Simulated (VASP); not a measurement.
Computed with LDA (Ceperley-Alder, Perdew-Zunger), VASP's LDA PAW potentials (set 64) (plane waves; VASP). Each cell was relaxed at this level.

Problem. Which of these has an unstable (imaginary) mode at Γ?
(A) BaO2, I4/mmm (139)
(B) ZnS, P6_3mc (186)
(C) MnPd, Pm-3m (221), held non-magnetic
(D) BN, P6_3/mmc (194), flat layers with N above N and B above the ring centres

Solution. D, BN, P6_3/mmc (194), in a hypothetical stacking. Ordinary h-BN has the same space group but stacks B above N. Its optical Γ-point modes are 42i (×2), 98, 779, 815, 1380 (×4) cm⁻¹.
